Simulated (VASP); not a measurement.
VASP ran on this input.

POSCAR:
```
PbS
1
    0.0000000000     2.9700000000     2.9700000000
    2.9700000000     0.0000000000     2.9700000000
    2.9700000000     2.9700000000     0.0000000000
Pb S
1 1
Direct
  0.0000000000   0.0000000000   0.0000000000
  0.5000000000   0.5000000000   0.5000000000
```

### INCAR
```
SYSTEM = PbS
PREC = Accurate
ENCUT = 400
EDIFF = 1E-6
NELM = 100
ALGO = Normal
LREAL = .FALSE.
LASPH = .TRUE.
ISMEAR = 0
SIGMA = 0.05
GGA = PE
LMAXMIX = 4
LWAVE = .FALSE.
LCHARG = .FALSE.
ISIF = 2
```

KPOINTS:
```
Automatic mesh
0
Monkhorst-Pack
6 5 3
0 0 0
```

POTCAR, in this order: Pb_d S (PBE.64 set). Program: vasp_std.

The run wrote:

**standard output**
```
 POSCAR found type information on POSCAR PbS
 POSCAR found :  2 types and       2 ions
 Reading from existing POTCAR
 Reading from existing POTCAR
 LDA part: xc-table for (Slater+PW92), standard interpolation

 -----------------------------------------------------------------------------
|                                                                             |
|           W    W    AA    RRRRR   N    N  II  N    N   GGGG   !!!           |
|           W    W   A  A   R    R  NN   N  II  NN   N  G    G  !!!           |
|           W    W  A    A  R    R  N N  N  II  N N  N  G       !!!           |
|           W WW W  AAAAAA  RRRRR   N  N N  II  N  N N  G  GGG   !            |
|           WW  WW  A    A  R   R   N   NN  II  N   NN  G    G                |
|           W    W  A    A  R    R  N    N  II  N    N   GGGG   !!!           |
|                                                                             |
|     Your reciprocal lattice and k-lattice belong to different lattice       |
|     classes:                                                                |
|                                                                             |
|        The reciprocal lattice is body-centered cubic,                       |
|        whereas your k-lattice is triclinic.                                 |
|                                                                             |
|     Results are often still useful ...                                      |
|                                                                             |
 -----------------------------------------------------------------------------

 POSCAR, INCAR and KPOINTS ok, starting setup
 WAVECAR not read
 entering main loop
       N       E                     dE             d eps       ncg     rms          rms(c)
DAV:   1     0.145054816948E+03    0.14505E+03   -0.85274E+03  1296   0.124E+03
DAV:   2     0.282512011153E+01   -0.14223E+03   -0.13909E+03  1320   0.330E+02
DAV:   3    -0.895923993802E+01   -0.11784E+02   -0.11738E+02  1626   0.100E+02
DAV:   4    -0.923693244745E+01   -0.27769E+00   -0.27754E+00  1416   0.181E+01
DAV:   5    -0.924733260477E+01   -0.10400E-01   -0.10400E-01  1846   0.334E+00    0.468E+00
DAV:   6    -0.875424058862E+01    0.49309E+00   -0.15124E+00  1932   0.973E+00    0.334E+00
DAV:   7    -0.875475990621E+01   -0.51932E-03   -0.15541E-01  1320   0.225E+00    0.188E+00
DAV:   8    -0.875818841128E+01   -0.34285E-02   -0.15733E-02  1398   0.160E+00    0.205E-01
DAV:   9    -0.875789209121E+01    0.29632E-03   -0.31459E-03  2002   0.560E-01    0.900E-02
DAV:  10    -0.875805826556E+01   -0.16617E-03   -0.34190E-04  1326   0.124E-01    0.441E-02
DAV:  11    -0.875806777019E+01   -0.95046E-05   -0.66563E-05  1568   0.100E-01    0.160E-02
DAV:  12    -0.875806871088E+01   -0.94069E-06   -0.42299E-06  1572   0.223E-02
   1 F= -.87580687E+01 E0= -.87580687E+01  d E =-.153603E-15
```

**OUTCAR**
```
------------------------ aborting loop because EDIFF is reached ----------------------------------------
  FORCE on cell =-STRESS in cart. coord.  units (eV):
  Direction    XX          YY          ZZ          XY          YZ          ZX
  --------------------------------------------------------------------------------------
  Total        0.6040252      0.6040252      0.6040252      0.0000000     -0.0000000      0.0000000
  in kB       18.4699749     18.4699749     18.4699749      0.0000000     -0.0000000      0.0000000
  external PRESSURE =      18.4699749 kB  Pullay stress =       0.0000000 kB
  volume of cell :       52.40
      direct lattice vectors                 reciprocal lattice vectors
     0.000000000  2.970000000  2.970000000    -0.168350168  0.168350168  0.168350168
     2.970000000  0.000000000  2.970000000     0.168350168 -0.168350168  0.168350168
     2.970000000  2.970000000  0.000000000     0.168350168  0.168350168 -0.168350168
  FREE ENERGIE OF THE ION-ELECTRON SYSTEM (eV)
  ---------------------------------------------------
  free  energy   TOTEN  =        -8.7580687109 eV

  energy  without entropy=       -8.7580687109  energy(sigma->0) =       -8.75806871
```
(Selected blocks of OUTCAR.)

**Question.** Read input and log: which fault does this run have?
A. IBRION is misspelt, so VASP ignores the line and takes its default
B. the mesh has unequal divisions along equivalent axes and breaks the lattice's symmetry
C. EDIFFG is positive, so the stop tests the energy change and not the forces
D. NELM is too small, so the electronic loop ends before EDIFF is met

**Answer.** B, the mesh has unequal divisions along equivalent axes and breaks the lattice's symmetry. The run ends without an error. Against the sound run, the energy per atom (σ→0) increases by 0.001 eV/atom; the pressure drops by 0.03 GPa; the band gap read off the mesh points rises by 0.70 eV, only because the uneven mesh misses the L point, where both band edges lie.

To mend it, correct KPOINTS.
KPOINTS:
```
Automatic mesh
0
Gamma
6 6 6
0 0 0
```
The mended run (PBE GGA, plane waves, VASP's PBE PAW potentials (set 64)) converges, and its OSZICAR ends with
```
   1 F= -.87603060E+01 E0= -.87603060E+01  d E =-.531524E-09
```

The compound is PbS in the rock salt structure. The cell was not relaxed at this level.
